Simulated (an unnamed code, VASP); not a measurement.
# MoS2: VASP beside the unnamed code

Wanted: the spread between two codes on one cell, functional and k mesh. The cell is taken from a series of runs on this material, whose earlier steps may have relaxed, scaled, displaced or heated it; both programs get it as it stands.

Program: the unnamed code. Level of theory: plane waves, with VASP 6.6.1 beside it; PBE. Results are calculated unless marked as measured.

## (1) The structure

The cell holds 3 atoms: 1 Mo and 2 S. Its edges and angles: a = 3.185 Å, b = 3.185 Å, c = 30.573 Å, α = 90.0°, β = 90.0°, γ = 120.0°. Vacuum lies along c.

## (2) the unnamed code: single point, PBE

The unnamed code runs on its default PAW (the set named soft_2) files.

With cell and atoms fixed, the geometry can't cause a difference; cores, projectors, grids and the points listed under the comparison can.

The input, input.yaml:

```yaml
crystal:
  lattice:
    - [3.1851853688, 0.0, 0.0]
    - [-1.5925926844, 2.7584514451, 0.0]
    - [0.0, 0.0, 30.5725179208]
  atoms:
    - { symbol: Mo, position: [0.3333333333, 0.6666666667, 0.2943820337] }
    - { symbol: S, position: [0.6666666667, 0.3333333333, 0.3454928688] }
    - { symbol: S, position: [0.6666666667, 0.3333333333, 0.2432711985] }
  periodic: [true, true, false]
kpoints:
  mp_grid: { grid: [12, 12, 1] }
  band_path:
    path:
      - [0, 0, 0]
      - [0.5, 0, 0]
      - [0.3333333333333, 0.3333333333333, 0]
      - [0, 0, 0]
    npoints: 10
hamiltonian:
  xc: pbe
scf:
  occupations: { method: fermi_dirac, width: 0.02 }
  n_extra_bands: 5
output:
  eigenvalues: true
  forces: true
  stress: true
  write_density: true
  write_potential: true
  elf: true
  volumetric_format: npy
```

Run with:

```bash
$ dft run input.yaml --threads 2 --pin off --max-ram 92160MiB --backend cuda --devices 1 --max-vram 13GiB --events-out ev --progress --plain --runs-dir out
```

Numbers of over 12 decimals in the logs are rounded to 6 here.

What it wrote:

```text
scf.n_extra_bands = 5 over 13 filled bands (N_el = 26.0): the run solves 18 bands
GPUs: using 1 of 1 available (devices: 1).
Engine: dft, x86_64-unknown-linux-gnu
Pseudopotentials: kind: paw
Pseudopotential: Mo, paw, valence charge 14, recommended cutoff 420 eV (normal), Mo.paw
Pseudopotential: S, paw, valence charge 6, recommended cutoff 420 eV (normal), S.paw
Functional definition: PBE
  parameter kappa = 0.804
  parameter beta = 0.066725
  exchange = pbe_x(kappa = kappa, mu = beta*pi^2/3)
  correlation = pbe_c(beta = beta)
device memory: the entry about to start is reckoned to put 1.9 GiB on a device that reports 73.7 GiB free (of which the cap on the GPU budget leaves the run 13.0 GiB)
GPU FFT provider: cuFFT
GPU libraries: cuBLAS 13.8.2, cuFFT 12.4.0, cuSOLVER 12.3.4
Crystal: 3 atoms, lattice volume = 268.616 Å³
Basis set: ecut = 420 eV, 5275 PW (Γ), exchange–correlation on 48×48×432 points (8 copies of the dense FFT grid, shifted against one another)
Bands: 18, of which v1, the nominal top of the filled ones, is band 13 counted from 1 (12 counted from 0)
Symmetry: 12 space group operations
Space group: P-6m2 (ITA 187), of the structure as read, at distance tolerance 6.5e-5 Å
k-points: 19 of 144 (time reversal used)
Non-local potential: Mo, projectors of the file, l = 0: 3, l = 1: 2, l = 2: 2, l = 3: 1
Non-local potential: S, projectors of the file, l = 0: 2, l = 1: 2, l = 2: 2
PAW form: soft (Blöchl's): semilocal exchange-correlation on the pseudo side does not see the compensation charge
PAW one-centre angular grid: Mo, 590 points (default); XC on 64 Gauss nodes
PAW one-centre angular grid: S, 110 points (default); XC on 64 Gauss nodes
Initial density: superposition of atomic densities (neutral atoms: chi_scale 0, normalization atom), corrected by the library's trained network
Initial wavefunctions: pseudopotential atomic-orbital guess
GPU buffer pool allocated for 124416 grid points (all kernels)
GPU transforms: local potential and band sums: pruned to the plane-wave sphere, on 24×24×216
Functional: x = pbe(κ = 0.804, μ = 0.219515), c = pbe(β = 0.066725)
SCF iter   1: F=—  HF=-6762.806294 eV  |F-HF|=—  |Δ(HF+E_count)|=         —  Δρ=2.40e-3  dr2=4.76e-3  ethr=1.77e-3  ⟨swp⟩=17.1  Hψ=3619  notcnv=0
preconditioner: auto → none  [insulator: Δε(μ)=1.645 eV  Ē_g=8.760 eV  σ=0.020 eV  W_gap=1.00  n_scr=16 (ndim 8)  ℏωp=9.6 eV  f_vac=0.770  D(μ)=0.00/eV (n_scr^D=0)  ε∞_Penn≈2.2]
SCF iter   2: F=—  HF=-6762.813911 eV  |F-HF|=—  |Δ(HF+E_count)|=   7.62e-3  Δρ=1.49e-3  dr2=6.57e-3  ethr=1.83e-5  ⟨swp⟩=3.9  Hψ=1148  notcnv=0  defer=19
SCF iter   3: F=—  HF=-6762.815980 eV  |F-HF|=—  |Δ(HF+E_count)|=   2.07e-3  Δρ=1.33e-3  dr2=9.77e-3  ethr=1.83e-5  ⟨swp⟩=3.5  Hψ=768  notcnv=0  defer=19
SCF iter   4: F=—  HF=-6762.815387 eV  |F-HF|=—  |Δ(HF+E_count)|=   5.93e-4  Δρ=5.71e-4  dr2=2.21e-4  ethr=1.83e-5  ⟨swp⟩=2.3  Hψ=521  notcnv=0  defer=19
SCF iter   5: F=—  HF=-6762.815997 eV  |F-HF|=—  |Δ(HF+E_count)|=   6.10e-4  Δρ=7.19e-5  dr2=4.08e-5  ethr=8.49e-7  ⟨swp⟩=3.3  Hψ=738  notcnv=0  defer=19
SCF iter   6: F=—  HF=-6762.816013 eV  |F-HF|=—  |Δ(HF+E_count)|=   1.51e-5  Δρ=1.33e-5  dr2=2.03e-7  ethr=1.57e-7  ⟨swp⟩=2.4  Hψ=524  notcnv=0  defer=19
SCF iter   7: F=-6762.816013 eV  HF=-6762.816013 eV  |F-HF|=9.05e-8  |Δ(HF+E_count)|=   5.80e-7  Δρ=2.13e-6  dr2=1.04e-8  ethr=3.85e-10  ⟨swp⟩=26.4  Hψ=4182  notcnv=0
SCF 1 converged in 7 iterations: F = -6762.816013 eV  dr2 = 1.04e-8
  greatest PAW one-centre occupation: 0.998 electrons in one spin orbital (limit 2), on the Mo atom at site 0 (counted from 0), in its partial waves of l = 0
device memory: the entry about to start is reckoned to put 1.6 GiB on a device that reports 73.8 GiB free (of which the cap on the GPU budget leaves the run 13.0 GiB)
NSCF: frozen V_eff on 31 k-points, pencils in batches of 32, up to order 80
WARN: The input density's exchange-correlation potential varies sharply where the density is thin. Do not read a vacuum level from v_tot or v_xc, or from such a field of the output density. On a cell that repeats whose density bears no net charge and no dipole along the vacuum's axis use v_es (v_loc + v_h of the components); under efield.dipole_correction with no amplitude use v_es + v_field, which holds any external [...]
SCF converged after 7 iterations
Free energy (F): -6762.816013 eV
Harris-Foulkes:  -6762.816013 eV  (|F-HF|=9.05e-8)
Internal energy: -6762.816013 eV  (E = F + TS)
E sigma→0 (E₀):  -6762.816013 eV
Fermi energy:    -5.112619 eV
--- Per-component energies (eV) ---
  E_band       = -576.063593
  E_kinetic    = 654.875631
  E_local      = -45059.215157  (includes V_loc(G=0)·N_el)
  E_nonlocal   = 199.060486
  E_hartree    = 22093.410176
  E_xc         = -378.027346
  E_vxc        = -404.333678  (∫ρ·V_xc dr)
  E_paw        = -4401.469586  (= ΣΔE_a)
  E_vpaw       = -153.266466  (= ΣTr[D̂ρ^β])
  E_aug_tail   = 0.000043  (compensation charges beyond the density's cutoff)
  E_ewald      = 20128.549740
  E_smearing   = -0.000000  (= −TS)
  E_closure    = 0.000000  (closes the sum)
  Σ components = -6762.816013   (vs F -6762.816013, Δ=0.00e0)
--- Forces (eV/Å), atoms counted from 1 ---
  atom   1  Mo    -0.00000000     0.00000000    -0.00000000
  atom   2  S     -0.00000000     0.00000000    -0.00126858
  atom   3  S     -0.00000000     0.00000000     0.00126858
  max |Σ_I F_I| component: 7.86e-17 eV/Å
--- 2D stress c σ (N/m, compression-positive) ---
       -0.029535      -0.000000      -0.000000
       -0.000000      -0.029535       0.000000
        0.000000       0.000000       0.000000
  P = ½ c Tr σ = -0.0295 N/m
--- Band table (eV; the first three rows and the last of 19) ---
  k-point 0: bands = [... 9 lower, -7.7047, -7.4464, -7.4464, -5.9395, -3.1885, -3.1885, -2.9406, -2.9406, ... 1 higher]
  k-point 1: bands = [... 9 lower, -8.1981, -7.6086, -7.1090, -5.9917, -3.3216, -3.2158, -3.0557, -3.0099, ... 1 higher]
  k-point 2: bands = [... 9 lower, -8.1462, -7.9911, -7.0160, -6.2262, -3.6446, -3.3750, -3.3238, -2.6002, ... 1 higher]
  k-point 18: bands = [... 9 lower, -9.4828, -8.8017, -8.0807, -5.9606, -4.2871, -2.8796, -2.4150, -1.1001, ... 1 higher]
```

Elapsed: 8.1 s, on 1 × NVIDIA H100 80GB HBM3 (shared by up to 6 runs) with 2 threads of AMD EPYC 7R13 (Zen 3), shared host; peak memory 1 GiB.

In the SCF lines HF is the Harris–Foulkes energy and dr2 the Hartree energy of the density residual, in eV; the loop may stop once dr2 is under the threshold and the program's other checks hold. Hψ counts applications of the Hamiltonian.

## (3) VASP: single point, PBE

The same cell, functional, mesh and smearing now go to VASP, with its own data sets.

Lines of VASP's logs that name or quote its potential files are left out.

The input, INCAR:

```
SYSTEM = MoS2
PREC = Accurate
ENCUT = 400
EDIFF = 1E-06
NELM = 120
ISMEAR = -1
SIGMA = 0.02
LREAL = .FALSE.
ALGO = Normal
GGA = PE
NBANDS = 19
LASPH = .TRUE.
LORBIT = 11
LWAVE = .FALSE.
LCHARG = .FALSE.
ISIF = 2
LDIPOL = .TRUE.
IDIPOL = 3
DIPOL = 0.5 0.5 0.294
LVHAR = .TRUE.
GGA_COMPAT = .FALSE.
EFERMI = MIDGAP
NELMDL = -8
KPAR = 2
```

The input, POSCAR:

```
MoS2
1.0
    3.1851853688      0.0000000000      0.0000000000
   -1.5925926844      2.7584514451      0.0000000000
    0.0000000000      0.0000000000     30.5725179208
Mo S
1 2
Direct
    0.3333333333      0.6666666667      0.2943820337
    0.6666666666      0.3333333334      0.3454928689
    0.6666666666      0.3333333334      0.2432711986
```

The input, KPOINTS:

```
Automatic mesh
0
Gamma
12 12 1
0 0 0
```

PAW data sets: Mo_sv and S (PBE family, release 64).

Run with:

```bash
$ mpirun -np 2 vasp_std
```

What it wrote:

```text
[banner, memory and clock lines left out]
running    2 mpi-ranks, on    1 nodes
 distrk:  each k-point on    1 cores,    2 groups
 distr:  one band on    1 cores,    1 groups

 POSCAR found type information on POSCAR MoS
 POSCAR found :  2 types and       3 ions
 LDA part: xc-table for (Slater+PW92), standard interpolation
 POSCAR, INCAR and KPOINTS ok, starting setup
 FFT: planning ... GRIDC
 FFT: planning ... GRID_SOFT
 FFT: planning ... GRID
 WAVECAR not read
 entering main loop
       N       E                     dE             d eps       ncg     rms          rms(c)
DAV:   1     0.134037098339E+03    0.13404E+03   -0.11821E+04  1026   0.838E+02
DAV:   2    -0.113591928140E+02   -0.14540E+03   -0.14119E+03  1027   0.199E+02
DAV:   3    -0.232293425171E+02   -0.11870E+02   -0.11825E+02  1011   0.532E+01
DAV:   4    -0.233738019192E+02   -0.14446E+00   -0.14395E+00   933   0.665E+00
DAV:   5    -0.233770416701E+02   -0.32398E-02   -0.32393E-02   945   0.952E-01
DAV:   6    -0.233771514405E+02   -0.10977E-03   -0.10977E-03   981   0.158E-01
DAV:   7    -0.233771567730E+02   -0.53325E-05   -0.53323E-05   959   0.308E-02
DAV:   8    -0.233771570724E+02   -0.29943E-06   -0.29935E-06   933   0.666E-03    0.234E+01
DAV:   9    -0.222750513091E+02    0.11021E+01   -0.12170E+01   772   0.210E+01    0.903E+00
DAV:  10    -0.220799017350E+02    0.19515E+00   -0.60906E+00   797   0.141E+01    0.590E+00
DAV:  11    -0.218530009528E+02    0.22690E+00   -0.12230E+00   800   0.667E+00    0.165E+00
DAV:  12    -0.218546156506E+02   -0.16147E-02   -0.43674E-02   880   0.127E+00    0.897E-01
DAV:  13    -0.218495479143E+02    0.50677E-02   -0.26078E-02   828   0.102E+00    0.166E-01
DAV:  14    -0.218491899503E+02    0.35796E-03   -0.85195E-04   897   0.202E-01    0.690E-02
[...]
DAV:  19    -0.218493207814E+02   -0.10342E-03   -0.66151E-06   849   0.121E-02    0.420E-03
DAV:  20    -0.218493573119E+02   -0.36530E-04   -0.58274E-07   720   0.277E-03    0.325E-03
DAV:  21    -0.218493890008E+02   -0.31689E-04   -0.21571E-06   733   0.549E-03    0.178E-03
DAV:  22    -0.218494017759E+02   -0.12775E-04   -0.42635E-07   688   0.244E-03    0.821E-04
DAV:  23    -0.218494051464E+02   -0.33704E-05   -0.75568E-08   615   0.979E-04    0.377E-04
DAV:  24    -0.218494088559E+02   -0.37095E-05   -0.11426E-07   607   0.102E-03    0.598E-04
DAV:  25    -0.218494101387E+02   -0.12828E-05   -0.26611E-08   528   0.788E-04    0.765E-05
DAV:  26    -0.218494107944E+02   -0.65565E-06   -0.65847E-09   490   0.334E-04
   1 F= -.21849411E+02 E0= -.21849411E+02  d E =-.196519E-19
```

Parts of OUTCAR (step 3):

```text
ion  position               nearest neighbor table
   1  0.333  0.667  0.294-   3 2.41   3 2.41   3 2.41   2 2.41   2 2.41   2 2.41
   2  0.667  0.333  0.345-   1 2.41   1 2.41   1 2.41
   3  0.667  0.333  0.243-   1 2.41   1 2.41   1 2.41

  LATTYP: Found a hexagonal cell.
 ALAT       =     3.1851853688
 C/A-ratio  =     9.5983480962

 Subroutine GETGRP returns: Found 12 space group operations
 (whereof  6 operations were pure point group operations)

The static configuration has the point symmetry C_3v.
 The point group associated with its full space group is D_3h.

 Found     19 irreducible k-points:

   k-points           NKPTS =     19   k-points in BZ     NKDIM =     19   number of bands    NBANDS=     19

   dimension x,y,z NGX =    24 NGY =   24 NGZ =  200
   dimension x,y,z NGXF=    48 NGYF=   48 NGZF=  400

   ENCUT  =  400.0 eV  29.40 Ry    5.42 a.u.   5.19  5.19 49.86*2*pi/ulx,y,z

   NELECT =      26.0000    total number of electrons

 k-points in reciprocal lattice and weights: Automatic mesh
   0.00000000  0.00000000  0.00000000       0.007
   0.08333333 -0.00000000  0.00000000       0.042
   0.16666667  0.00000000  0.00000000       0.042
   0.25000000  0.00000000  0.00000000       0.042
   0.33333333  0.00000000  0.00000000       0.042
   0.41666667  0.00000000  0.00000000       0.042
   0.50000000  0.00000000  0.00000000       0.021
   0.08333333  0.08333333  0.00000000       0.042
   0.16666667  0.08333333  0.00000000       0.083
[...]
0.33333333  0.25000000  0.00000000       0.083
   0.33333333  0.33333333  0.00000000       0.014

 dipolmoment           0.000000      0.000000      0.000004 electrons x Angstroem

 average (electrostatic) potential at core
       1 -84.9893       2 -94.6544       3 -94.6544

 E-fermi :  -2.5438

 k-point     1 :       0.0000    0.0000    0.0000
  band No.  band energies     occupation
    ...
      9      -5.9767      2.00000
     10      -5.1418      2.00000
     11      -4.8750      2.00000
     12      -4.8750      2.00000
     13      -3.3760      2.00000
     14      -0.6188      0.00000
     15      -0.6188      0.00000
     16      -0.3723      0.00000
     17      -0.3723      0.00000
     18       2.0230      0.00000
    ...

 k-point     2 :       0.0833   -0.0000    0.0000
  band No.  band energies     occupation
    ...
      9      -5.8702      2.00000
     10      -5.6317      2.00000
     11      -5.0374      2.00000
     12      -4.5432      2.00000
     13      -3.4284      2.00000
     14      -0.7499      0.00000
     15      -0.6468      0.00000
     16      -0.4872      0.00000
     17      -0.4400      0.00000
     18       2.2093      0.00000
    ...

 k-point     3 :       0.1667    0.0000    0.0000
  band No.  band energies     occupation
    ...
      9      -6.2759      2.00000
     10      -5.5734      2.00000
     11      -5.4202      2.00000
     12      -4.4556      2.00000
     13      -3.6630      2.00000
     14      -1.0742      0.00000
     15      -0.7988      0.00000
     16      -0.7548      0.00000
     17      -0.0298      0.00000
     18       2.6290      0.00000
    ...

  Total       -0.1428027     -0.1428027     -0.1529868     -0.0000000      0.0000000     -0.0000000
  in kB       -0.8517573     -0.8517573     -0.9125007     -0.0000000      0.0000000     -0.0000000
  external PRESSURE =      -0.8720051 kB  Pullay stress =       0.0000000 kB

  energy-cutoff  :      400.00
  volume of cell :      268.62
      direct lattice vectors                 reciprocal lattice vectors
     3.185185369  0.000000000  0.000000000     0.313953470  0.181261121  0.000000000
    -1.592592684  2.758451445  0.000000000     0.000000000  0.362522241  0.000000000
     0.000000000  0.000000000 30.572517921     0.000000000  0.000000000  0.032709115

 POSITION                                       TOTAL-FORCE (eV/Angst)
 -----------------------------------------------------------------------------------
     -0.00000      1.83897      9.00000         0.000000     -0.000000      0.000000
      1.59259      0.91948     10.56259        -0.000000      0.000000     -0.009388
      1.59259      0.91948      7.43741        -0.000000      0.000000      0.009388
 -----------------------------------------------------------------------------------
    total drift:                                0.000001     -0.000000      0.000059

  FREE ENERGIE OF THE ION-ELECTRON SYSTEM (eV)
  ---------------------------------------------------
  free  energy   TOTEN  =       -21.8494107944 eV

  energy  without entropy=      -21.8494107944  energy(sigma->0) =      -21.84941079

 vacuum level on the upper side and lower side of the slab         2.544         2.544

 total charge
# of ion       s       p       d       tot
------------------------------------------
    1        2.288   6.217   3.927  12.432
    2        1.363   2.336   0.000   3.699
    3        1.363   2.336   0.000   3.699
--------------------------------------------------
tot          5.014  10.889   3.927  19.830

[... 3 further parts left out ...]
```

## (4) Differences

Known differences besides the potentials themselves: the unnamed code cuts the interaction across the vacuum, VASP repeats the sheet with a dipole correction (LDIPOL); the cutoff is 420 eV in the unnamed code and 400 eV in VASP. Total energies have different zeros and are not compared.

Both answers:

```
              quantity  unnamed  VASP  difference
gap on the k mesh (eV)   1.652  1.664      -0.012
```

The largest component of a force difference here is 8 meV/Å. A gap on the mesh is an upper bound, since the band edges may lie between its points. Where the cell holds vacuum, a pressure given here is an average over it and none of the material.

## (5) Results

```yaml
difference_in_gap_on_the_k_mesh_single_point_pbe: -0.012 eV
```

The difference in gap on the k mesh is -0.012 eV (single point, PBE), within the 0.08 eV picked in this series as the mark of a large difference. VASP runs on this material, other cells and data sets included, that failed, so that no pair exists: single point, r2SCAN (timeout). Such differences can come from data sets, numerical settings and the points named under the comparisons, not from the functional's error against experiment.

[Lines on the potential files, build, host, timing and source positions are cut from VASP's logs without a mark.]

[Logs are printed without paths, hosts, clocks, repeated set-up lines and the standing remarks that a program may print on its own settings, such as how far it seeks lower states.]

[Hosts, paths, dates, database ids (printed as entryN), source tags and the programs' standing remarks are cut or masked in the printed files.]

[VASP runs that did not converge can be left out without a line of their own.]
